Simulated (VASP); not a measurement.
VASP runs on HgTe (space group F-43m) share one base input (PBE GGA, plane waves, VASP's PBE PAW potentials (set 64)) and change the settings named in each case.

### POSCAR
```
HgTe
1
    0.0000000000     3.3452570000     3.3452570000
    3.3452570000     0.0000000000     3.3452570000
    3.3452570000     3.3452570000     0.0000000000
Hg Te
1 1
Direct
  0.0000000000   0.0000000000   0.0000000000
  0.2500000000   0.2500000000   0.2500000000
```

**KPOINTS**
```
K-points
0
Gamma
 7 7 7
0 0 0
```

### INCAR
```
SYSTEM = HgTe
PREC = Accurate; ENCUT = 300; LREAL = F
LASPH = T
EDIFF = 1E-6; NELM = 100; ALGO = Normal
LMAXMIX = 6
ISMEAR = 0; SIGMA = 0.2
GGA = PE
ISIF = 2
LWAVE = F; LCHARG = F
```

POTCAR, in this order: Hg Te (PBE.64 set). Program: vasp_std.

```
change                                                                                                              E(σ→0) (eV/atom)  pressure (GPa)  −TS (eV)
------------------------------------------------------------------------------------------------------------------  ----------------  --------------  --------
base run                                                                                                                     -1.8224           -0.76   -0.0015
GGA removed, POTCAR Hg Te (LDA.64 set)                                                                                       -2.4632           -4.16   -0.0015
GGA_COMPAT = .FALSE., LNONCOLLINEAR = .TRUE., LSORBIT = .TRUE., MAGMOM = 0.0 0.0 0.0 0.0 0.0 0.0, program vasp_ncl           -2.0180           -0.94   -0.0015
KPOINTS 3×3×3 Γ-centred mesh                                                                                                 -1.6948            0.33   -0.0114
```
 Energies of different potentials or functionals have different zeros.

The structure comes from a computed database's HgTe entry; how it stands against other phases isn't given here. The cell was not relaxed at this level, its lattice was scaled by up to 2.5 %.
